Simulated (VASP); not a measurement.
A cell of Os (hcp) near equilibrium:

```yaml
crystal:
  lattice:
    - [1.37757, -2.38602, 0.00000]
    - [1.37757, 2.38602, 0.00000]
    - [0.00000, 0.00000, 4.34116]
  atoms:
    - { symbol: Os, position: [0.33333, 0.66667, 0.25000] }
    - { symbol: Os, position: [0.66667, 0.33333, 0.75000] }
```

All values below come from PBE GGA, VASP's PBE PAW potentials (set 64) (plane waves; VASP).

```json
[
 {"run": "as it is", "ΔE (meV/atom)": "0.0", "σxx": "0.11", "σyy": "0.11", "σzz": "0.13", "largest shear component, with its sign (GPa)": "0.00", "largest force (eV/Å)": "0.000"},
 {"run": "after one change", "ΔE (meV/atom)": "10.6", "σxx": "0.35", "σyy": "0.29", "σzz": "0.69", "largest shear component, with its sign (GPa)": "-1.53", "largest force (eV/Å)": "0.602"}
]
```
Stress is in GPa, positive when the cell is compressed.

### Question
Which change was made?
A. atom 2 (Os) moved by 0.075 Å along x
B. atom 2 (Os) moved by 0.025 Å along y
C. atom 1 (Os) moved by 0.200 Å along x

### Answer
A, atom 2 (Os) moved by 0.075 Å along x

The crystal is elemental Os in the hcp structure.
